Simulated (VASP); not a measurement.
# free-standing square Rh monolayer, spacing 2.904 A: magnetic anisotropy

Wanted: the direction that the moments computed here prefer; whether the crystal orders in nature is another question.

Program: VASP 6.6.1. Level of theory: PBE, spin-polarised from a ferromagnetic start; plane waves and PAW (Rh_pv), in the first sound run; inputs show where later runs differ. Results are calculated unless marked as measured.

**1. Starting point**

The cell holds 1 atom: 1 Rh. Cell: a = 2.904 Å, b = 2.904 Å, c = 14.000 Å, α = 90.0°, β = 90.0°, γ = 90.0°. model lattice. Vacuum lies along c.

Structure file:

```
Rh
1.0
     2.90400    0.00000    0.00000
     0.00000    2.90400    0.00000
     0.00000    0.00000   14.00000
Rh
1
Direct
  0.00000 0.00000 0.50000
```

**2. Collinear ground state**

The anisotropy comes from spin-orbit coupling, which is added later on top of this collinear state; its density is saved here.

INCAR reads:

```
SYSTEM = Rh
PREC = Normal
ENCUT = 350
EDIFF = 1E-07
NELM = 150
ISMEAR = 1
SIGMA = 0.05
LREAL = .FALSE.
ALGO = Normal
GGA = PE
NBANDS = 14
ISPIN = 2
MAGMOM = 0.6
LMAXMIX = 4
LORBIT = 11
LWAVE = .FALSE.
LCHARG = .TRUE.
KPAR = 4
AMIX = 0.2
BMIX = 1E-04
AMIX_MAG = 0.8
BMIX_MAG = 1E-04
LASPH = .TRUE.
```

POSCAR reads:

```
Rh
1.0
    2.9040000000      0.0000000000      0.0000000000
    0.0000000000      2.9040000000      0.0000000000
    0.0000000000      0.0000000000     14.0000000000
Rh
1
Direct
    0.0000000000      0.0000000000      0.5000000000
```

KPOINTS reads:

```
Automatic mesh
0
Gamma
9 9 1
0 0 0
```

PAW data sets: Rh_pv (PBE family, release 64).

The run is started by

```bash
$ mpirun -np 4 vasp_std
```

Log:

```text
[banner, memory and clock lines left out]
running    4 mpi-ranks, on    1 nodes
 distrk:  each k-point on    1 cores,    4 groups
 distr:  one band on    1 cores,    1 groups

 POSCAR found type information on POSCAR Rh
 POSCAR found :  1 types and       1 ions
 LDA part: xc-table for (Slater+PW92), standard interpolation
 POSCAR, INCAR and KPOINTS ok, starting setup
 FFT: planning ... GRIDC
 FFT: planning ... GRID_SOFT
 FFT: planning ... GRID
 WAVECAR not read
 entering main loop
       N       E                     dE             d eps       ncg     rms          rms(c)
DAV:   1     0.479489528182E+02    0.47949E+02   -0.73037E+03  1104   0.589E+02
DAV:   2    -0.296205665773E+01   -0.50911E+02   -0.45943E+02   984   0.168E+02
DAV:   3    -0.431646749406E+01   -0.13544E+01   -0.13296E+01   960   0.262E+01
DAV:   4    -0.432835093196E+01   -0.11883E-01   -0.11872E-01  1084   0.273E+00
DAV:   5    -0.432852965784E+01   -0.17873E-03   -0.17872E-03  1046   0.288E-01    0.289E+00
DAV:   6    -0.432212741160E+01    0.64022E-02   -0.10308E-01   978   0.293E+00    0.227E+00
DAV:   7    -0.436695347345E+01   -0.44826E-01   -0.34764E-02   918   0.997E-01    0.222E+00
DAV:   8    -0.438754204634E+01   -0.20589E-01   -0.42159E-03   966   0.478E-01    0.167E+00
DAV:   9    -0.439590286979E+01   -0.83608E-02   -0.24074E-02   894   0.117E+00    0.733E-01
DAV:  10    -0.439805272366E+01   -0.21499E-02   -0.11680E-03   918   0.280E-01    0.542E-01
DAV:  11    -0.439546679706E+01    0.25859E-02   -0.31349E-03   894   0.409E-01    0.545E-01
DAV:  12    -0.439930386208E+01   -0.38371E-02   -0.15760E-03   870   0.289E-01    0.953E-02
DAV:  13    -0.439929889418E+01    0.49679E-05   -0.15058E-04   918   0.108E-01    0.662E-02
DAV:  14    -0.439925421705E+01    0.44677E-04   -0.87137E-05   912   0.710E-02    0.315E-02
DAV:  15    -0.439929415290E+01   -0.39936E-04   -0.21935E-05   914   0.350E-02    0.180E-02
DAV:  16    -0.439929510905E+01   -0.95615E-06   -0.63769E-07   858   0.635E-03    0.156E-02
DAV:  17    -0.439929720327E+01   -0.20942E-05   -0.64484E-07   900   0.699E-03    0.536E-03
DAV:  18    -0.439929739242E+01   -0.18915E-06   -0.26794E-07   888   0.402E-03    0.992E-04
DAV:  19    -0.439929742326E+01   -0.30841E-07   -0.16555E-08   660   0.115E-03
   1 F= -.43992974E+01 E0= -.43995965E+01  d E =0.897206E-03  mag=     1.6174
```

Run time: 4 s. Hardware: 4 MPI ranks of AMD EPYC 9R45, shared host; peak memory 0.49 GiB; 14 s of CPU time.

The logs omit lines about the potential files and the build; timing stands in the text.

From OUTCAR (step 2):

```text
ion  position               nearest neighbor table
   1  0.000  0.000  0.500-

  LATTYP: Found a simple tetragonal cell.
 ALAT       =     2.9040000000
 C/A-ratio  =     4.8209366391

 Subroutine GETGRP returns: Found 16 space group operations
 (whereof 16 operations were pure point group operations)

The static configuration has the point symmetry D_4h.

 Found     15 irreducible k-points:

   k-points           NKPTS =     15   k-points in BZ     NKDIM =     15   number of bands    NBANDS=     14

   dimension x,y,z NGX =    14 NGY =   14 NGZ =   64
   dimension x,y,z NGXF=    28 NGYF=   28 NGZF=  128

   ENCUT  =  350.0 eV  25.72 Ry    5.07 a.u.   4.43  4.43 21.36*2*pi/ulx,y,z

   NELECT =      15.0000    total number of electrons

 k-points in reciprocal lattice and weights: Automatic mesh
   0.00000000  0.00000000  0.00000000       0.012
   0.11111111  0.00000000  0.00000000       0.049
   0.22222222  0.00000000  0.00000000       0.049
   0.33333333  0.00000000  0.00000000       0.049
   0.44444444  0.00000000  0.00000000       0.049
   0.11111111  0.11111111  0.00000000       0.049
   0.22222222  0.11111111  0.00000000       0.099
   0.33333333  0.11111111  0.00000000       0.099
   0.44444444  0.11111111  0.00000000       0.099
[...]
0.44444444  0.33333333  0.00000000       0.099
   0.44444444  0.44444444  0.00000000       0.049

 average (electrostatic) potential at core
       1 -84.7144

 E-fermi :  -3.2073

 spin component 1
 k-point     1 :       0.0000    0.0000    0.0000
  band No.  band energies     occupation
    ...
      5      -6.3144      1.00000
      6      -4.8128      1.00000
      7      -3.9702      1.00000
      8      -3.9702      1.00000
      9      -3.5085      1.00000
     10      -1.2344      0.00000
     11       1.6663      0.00000
     12       2.7936      0.00000
     13       3.3227      0.00000
     14       6.3300      0.00000

 k-point     2 :       0.1111    0.0000    0.0000
  band No.  band energies     occupation
    ...
      5      -6.1355      1.00000
      6      -4.7313      1.00000
      7      -4.2452      1.00000
      8      -3.9542      1.00000
      9      -3.6337      1.00000
     10      -0.8574      0.00000
     11       1.8787      0.00000
     12       3.0355      0.00000
     13       3.5284      0.00000
     14       6.5744      0.00000

 k-point     3 :       0.2222    0.0000    0.0000
  band No.  band energies     occupation
    ...
      5      -5.3438      1.00000
      6      -4.7847      1.00000
      7      -4.4488      1.00000
      8      -3.9348      1.00000
      9      -3.9131      1.00000
     10       0.0440      0.00000
     11       2.5165      0.00000
     12       3.7391      0.00000
     13       4.1463      0.00000
     14       7.0154      0.00000

 k-point     4 :       0.3333    0.0000    0.0000
  band No.  band energies     occupation
    ...
      5      -5.2646      1.00000
      6      -4.5844      1.00000
      7      -4.2533      1.00000
      8      -3.8657      1.00000
      9      -3.4151      1.00000
     10       1.2483      0.00000
     11       3.5632      0.00000
     12       4.0906      0.00000
     13       4.8363      0.00000
     14       5.2021      0.00000

 k-point     5 :       0.4444    0.0000    0.0000
  band No.  band energies     occupation
    ...
      4      -5.9939      1.00000
      5      -5.5343      1.00000
      6      -4.4498      1.00000
      7      -4.3475      1.00000
      8      -3.8344      1.00000
      9      -1.5751      0.00000
     10       1.5085      0.00000
     11       2.5321      0.00000
     12       5.0981      0.00000
     13       5.4585      0.00000
    ...

 k-point     6 :       0.1111    0.1111    0.0000
  band No.  band energies     occupation
    ...
      5      -6.0336      1.00000
      6      -4.6541      1.00000
      7      -4.3082      1.00000
      8      -4.1210      1.00000
      9      -3.7495      1.00000
     10      -0.5066      0.00000
     11       2.0917      0.00000
     12       3.2774      0.00000
     13       3.7352      0.00000
     14       6.8198      0.00000

  Total       -4.4985563     -4.4985563     -0.2009423      0.0000000     -0.0000000      0.0000000
  in kB      -61.0467402    -61.0467402     -2.7268467      0.0000000     -0.0000000      0.0000000
  external PRESSURE =     -41.6067757 kB  Pullay stress =       0.0000000 kB

  energy-cutoff  :      350.00
  volume of cell :      118.07
      direct lattice vectors                 reciprocal lattice vectors
     2.904000000  0.000000000  0.000000000     0.344352617  0.000000000  0.000000000
     0.000000000  2.904000000  0.000000000     0.000000000  0.344352617  0.000000000
     0.000000000  0.000000000 14.000000000     0.000000000  0.000000000  0.071428571

 POSITION                                       TOTAL-FORCE (eV/Angst)
 -----------------------------------------------------------------------------------
      0.00000      0.00000      7.00000         0.000000      0.000000      0.000000
 -----------------------------------------------------------------------------------
    total drift:                               -0.000000      0.000000      0.000000

  FREE ENERGIE OF THE ION-ELECTRON SYSTEM (eV)
  ---------------------------------------------------
  free  energy   TOTEN  =        -4.3992974233 eV

  energy  without entropy=       -4.4001946297  energy(sigma->0) =       -4.39959649

 total charge
# of ion       s       p       d       tot
------------------------------------------
    1        0.282   6.041   7.076  13.399

 magnetization (x)
# of ion       s       p       d       tot
------------------------------------------
    1        0.031   0.003   1.503   1.537

[... 6 further parts left out ...]
```

Numbers from this step:

- electronic cycles: 19
- electrons: 15
- free energy (TOTEN): -4.399 eV
- energy at zero smearing: -4.400 eV
- Fermi energy: -3.207 eV
- moment of the cell, from the last line of the log: 1.617 μB
- labelled metallic, from the levels on this mesh: yes

Spin moment in the PAW sphere by atom:

| atom | spin moment in the PAW sphere (μB) |
| --- | --- |
| Rh1 | 1.54 |

Spin density in the ca plane at fractional y = 0.000, with atoms of Rh within 0.2 Å of it.

Ten even steps from '0' (0.0 e/Å³) to '9' (1.1 e/Å³), each cell a mean:
```
0000000000000000013675200000000000000000
0000000000000000001222100000000000000000
0000000000000000000000000000000000000000
0000000000000000000000000000000000000000
0000000000000000000000000000000000000000
0000000000000000000111000000000000000000
0000000000000000002453100000000000000000
0000000000000000014896300000000000000000
```
Columns run along c (14.0 Å), rows up along a (2.9 Å). Atoms in or near the plane, at fractional coordinates: Rh at (0.50, 0.00).

Valence density in the ca plane at fractional y = 0.000, with atoms of Rh within 0.2 Å of it. It is the smooth field of the valence electrons, not physical close to the nuclei.

Ten steps, logarithmic in the rise over the least value, from '0' (0.0 e/Å³) to '9' (9.3 e/Å³), each cell a mean:
```
0000000000000000147998631000000000000000
0000000000000000135776421000000000000000
0000000000000000123444210000000000000000
0000000000000000012222110000000000000000
0000000000000000012333210000000000000000
0000000000000000124665310000000000000000
0000000000000000146898521000000000000000
0000000000000000248999631000000000000000
```
Columns run along c (14.0 Å), rows up along a (2.9 Å). Atoms in or near the plane, at fractional coordinates: Rh at (0.50, 0.00).

**3. Spin-orbit coupling, axis 0×0×1**

This step: PBE, spin-orbit coupling, spin-polarised from a ferromagnetic start; plane waves and PAW (Rh_pv) (VASP 6.6.1).

SAXIS turns the moments; symmetry is off, so that every direction uses the same k-points.

INCAR reads:

```
SYSTEM = Rh
PREC = Normal
ENCUT = 350
EDIFF = 1E-07
NELM = 150
ISMEAR = 1
SIGMA = 0.05
LREAL = .FALSE.
ALGO = Normal
GGA = PE
LNONCOLLINEAR = .TRUE.
MAGMOM = 0 0 1.537
NBANDS = 28
GGA_COMPAT = .FALSE.
LASPH = .TRUE.
LSORBIT = .TRUE.
LORBMOM = .TRUE.
ISYM = -1
LMAXMIX = 4
LORBIT = 11
LWAVE = .FALSE.
LCHARG = .FALSE.
KPAR = 4
AMIX = 0.2
BMIX = 1E-04
AMIX_MAG = 0.8
BMIX_MAG = 1E-04
SAXIS = 0 0 1
ICHARG = 1
ISIF = 0
```

POSCAR is that of step 2.

KPOINTS is that of step 2.

The run is started by

```bash
$ mpirun -np 4 vasp_ncl
```

Log:

```text
[banner, memory and clock lines left out]
running    4 mpi-ranks, on    1 nodes
 distrk:  each k-point on    1 cores,    4 groups
 distr:  one band on    1 cores,    1 groups

 POSCAR found type information on POSCAR Rh
 POSCAR found :  1 types and       1 ions
 LDA part: xc-table for (Slater+PW92), standard interpolation
 POSCAR, INCAR and KPOINTS ok, starting setup
 FFT: planning ... GRIDC
 FFT: planning ... GRID_SOFT
 FFT: planning ... GRID
 WAVECAR not read
 charge density read from file: CHGCAR, Rh
magnetization read from file: component  1
 WARNING: random wavefunctions but no delay for mixing, default for NELMDL
 entering main loop
       N       E                     dE             d eps       ncg     rms          rms(c)
DAV:   1     0.672281961543E+02    0.67228E+02   -0.72416E+03  5816   0.621E+02
DAV:   2    -0.218744761439E+01   -0.69416E+02   -0.65238E+02  5364   0.192E+02
DAV:   3    -0.455023911241E+01   -0.23628E+01   -0.22456E+01  5032   0.321E+01
DAV:   4    -0.457248664862E+01   -0.22248E-01   -0.22234E-01  5564   0.352E+00
DAV:   5    -0.457283487083E+01   -0.34822E-03   -0.34820E-03  5520   0.374E-01    0.520E-01
DAV:   6    -0.457335652725E+01   -0.52166E-03   -0.12198E-03  4984   0.267E-01    0.188E-01
DAV:   7    -0.457361377166E+01   -0.25724E-03   -0.26183E-03  4848   0.321E-01    0.110E-01
DAV:   8    -0.457341668791E+01    0.19708E-03   -0.27646E-03  4868   0.325E-01    0.639E-02
DAV:   9    -0.457344007447E+01   -0.23387E-04   -0.52862E-05  4896   0.574E-02    0.334E-02
DAV:  10    -0.457364768005E+01   -0.20761E-03   -0.27726E-03  4892   0.316E-01    0.230E-02
DAV:  11    -0.457350825457E+01    0.13943E-03   -0.18060E-03  4824   0.237E-01    0.173E-02
DAV:  12    -0.457346323384E+01    0.45021E-04   -0.10076E-03  4864   0.177E-01    0.982E-03
DAV:  13    -0.457344474204E+01    0.18492E-04   -0.21430E-04  4760   0.856E-02    0.598E-03
DAV:  14    -0.457343899223E+01    0.57498E-05   -0.15841E-04  4800   0.689E-02    0.362E-03
DAV:  15    -0.457343617556E+01    0.28167E-05   -0.70090E-05  4764   0.493E-02    0.242E-03
DAV:  16    -0.457343677518E+01   -0.59962E-06   -0.24920E-05  4892   0.265E-02    0.245E-03
DAV:  17    -0.457343480317E+01    0.19720E-05   -0.18555E-05  4768   0.253E-02    0.135E-03
DAV:  18    -0.457343473146E+01    0.71708E-07   -0.10157E-05  4796   0.186E-02    0.116E-03
DAV:  19    -0.457343488439E+01   -0.15293E-06   -0.92919E-06  4740   0.186E-02    0.118E-03
DAV:  20    -0.457343518491E+01   -0.30052E-06   -0.35961E-06  4744   0.108E-02    0.123E-03
DAV:  21    -0.457343501415E+01    0.17076E-06   -0.11847E-06  4788   0.694E-03    0.102E-03
DAV:  22    -0.457343519678E+01   -0.18263E-06   -0.59933E-07  4812   0.440E-03    0.110E-03
DAV:  23    -0.457343531074E+01   -0.11396E-06   -0.80762E-07  4828   0.512E-03    0.102E-03
DAV:  24    -0.457343491460E+01    0.39614E-06   -0.73719E-06  4744   0.162E-02    0.928E-04
DAV:  25    -0.457343501313E+01   -0.98535E-07   -0.18107E-06  4808   0.806E-03    0.873E-04
DAV:  26    -0.457343480827E+01    0.20486E-06   -0.67275E-07  4708   0.482E-03    0.449E-04
DAV:  27    -0.457343473970E+01    0.68570E-07   -0.57497E-07  4788   0.439E-03
   1 F= -.45734347E+01 E0= -.45734923E+01  d E =0.172752E-03  mag=    -0.0000     0.0000     1.5832
```

Run time: 31 s. Hardware: 4 MPI ranks; peak memory 1.2 GiB; 2 min of CPU time.

Parts of OUTCAR (step 3):

```text
 Found     81 irreducible k-points:

   k-points           NKPTS =     81   k-points in BZ     NKDIM =     81   number of bands    NBANDS=     28

   NELECT =      15.0000    total number of electrons

 E-fermi :  -3.2117

 k-point     1 :       0.0000    0.0000    0.0000
  band No.  band energies     occupation
    ...
     11      -4.8181      1.00000
     12      -4.1358      1.00000
     13      -3.8713      1.00000
     14      -3.6891      1.00000
     15      -3.5143      1.00000
     16      -2.9218     -0.00000
     17      -2.7346     -0.00000
     18      -2.2861     -0.00000
     19      -1.2341      0.00000
     20      -0.9882      0.00000
    ...

 k-point     2 :       0.1111    0.0000    0.0000
  band No.  band energies     occupation
    ...
     11      -4.7377      1.00000
     12      -4.2950      1.00000
     13      -3.9454      1.00000
     14      -3.6404      1.00000
     15      -3.6384      1.00000
     16      -3.1876      0.13921
     17      -2.7921     -0.00000
     18      -2.4234     -0.00000
     19      -0.8554      0.00000
     20      -0.5588      0.00000
    ...

 POSITION                                       TOTAL-FORCE (eV/Angst)
 -----------------------------------------------------------------------------------
      0.00000      0.00000      7.00000         0.000000     -0.000001      0.000001
 -----------------------------------------------------------------------------------
    total drift:                                0.000000     -0.000001      0.000001

  FREE ENERGIE OF THE ION-ELECTRON SYSTEM (eV)
  ---------------------------------------------------
  free  energy   TOTEN  =        -4.5734347397 eV

  energy  without entropy=       -4.5736074917  energy(sigma->0) =       -4.57349232

 orbital moment (x)

 # of ion     p       d       tot
 ----------------------------------------
  1         0.000  -0.000  -0.000
 ----------------------------------------
            0.000  -0.000  -0.000

 orbital moment (y)

 # of ion     p       d       tot
 ----------------------------------------
  1         0.000   0.000   0.000
 ----------------------------------------
            0.000   0.000   0.000

 orbital moment (z)

 # of ion     p       d       tot
 ----------------------------------------
  1        -0.001   0.228   0.227
 ----------------------------------------
           -0.001   0.228   0.227

 Spin-Orbit-Coupling matrix elements
 Ion:    1  E_soc:     -0.3455840

 total charge
# of ion       s       p       d       tot
------------------------------------------
    1        0.283   6.044   7.075  13.402

 magnetization (x)
# of ion       s       p       d       tot
------------------------------------------
    1       -0.000  -0.000  -0.000  -0.000

 magnetization (y)
# of ion       s       p       d       tot
------------------------------------------
    1       -0.000  -0.000   0.000   0.000

 magnetization (z)
# of ion       s       p       d       tot
------------------------------------------
    1        0.031   0.003   1.468   1.502

[... 4 parts as in an earlier step ...]

[... 6 further parts left out ...]
```

This step gave:

```
electronic cycles                                 : 27
free energy (TOTEN)                               : -4.573 eV
energy at zero smearing                           : -4.573 eV
Fermi energy                                      : -3.212 eV
moment of the cell, from the last line of the log : -6.70e-6, 8.20e-6, 1.583 μB
```

Orbital moment by atom:

| atom | x (μB) | y (μB) | z (μB) | size |
| --- | --- | --- | --- | --- |
| Rh1 | 0.000 | 0.000 | 0.227 | 0.227 |

On-site spin-orbit energy by atom:

| atom | on-site spin-orbit energy (eV) |
| --- | --- |
| Rh1 | -0.346 |

Spin moments are printed in the frame of SAXIS, so no table in Cartesian axes is made from them.

Energy at zero smearing: -4.57349 eV.

[end of part 1 of 2]

[Lines on the potential files, build, host, timing and source positions are cut from VASP's logs without a mark.]

[Logs are printed without paths, hosts, clocks, repeated set-up lines and the standing remarks that a program may print on its own settings, such as how far it seeks lower states.]

[Hosts, paths, dates, database ids (printed as entryN), source tags and the programs' standing remarks are cut or masked in the printed files.]

[Runs that stopped without an error message from VASP are left out.]

[In band tables of VASP the shares of atoms and orbitals are scaled to a sum of 1 inside the atoms' spheres.]
